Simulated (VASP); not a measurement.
Here is the system:

```xyz
1
Lattice="0.0000 2.2539 2.2539 2.2539 0.0000 2.2539 2.2539 2.2539 0.0000" Properties=species:S:1:pos:R:3 pbc="T T T"
Pb     0.0000     0.0000     0.0000
```

Method: PBE GGA, VASP's PBE PAW potentials (set 64) (plane waves; VASP). Run with 500 eV cut-off, 14×14×14 Γ-centred mesh, first-order Methfessel-Paxton smearing of 0.10 eV, potentials Pb_d.

Energy and stress use the plane-wave basis of the starting cell.

Problem. The ions, cell shape and volume at an external pressure of 45.0 GPa are relaxed. What does this cell relax into?

Solution. 
```xyz
1
Lattice="0.0000 2.1951 2.1951 2.1951 0.0000 2.1951 2.1951 2.1951 0.0000" Properties=species:S:1:pos:R:3 pbc="T T T"
Pb     0.0000     0.0000     0.0000
```
Space group Fm-3m (225), at a tolerance of 0.03 Å.

Problem. How do energy and volume change from the first to the last step?

Solution. The energy (σ→0) changes by +402.4 meV/atom and the volume by -7.6 %, in 5 ionic steps.

The compound is Pb in the fcc structure. This run relaxes it under an external pressure of 45 GPa, from a cell that is already compressed (about 30 GPa), so the volume change isn't counted from zero pressure. Real lead is hcp at 45 GPa; fcc is held here by symmetry. Symmetry was kept, so distortions that lower it aren't found.
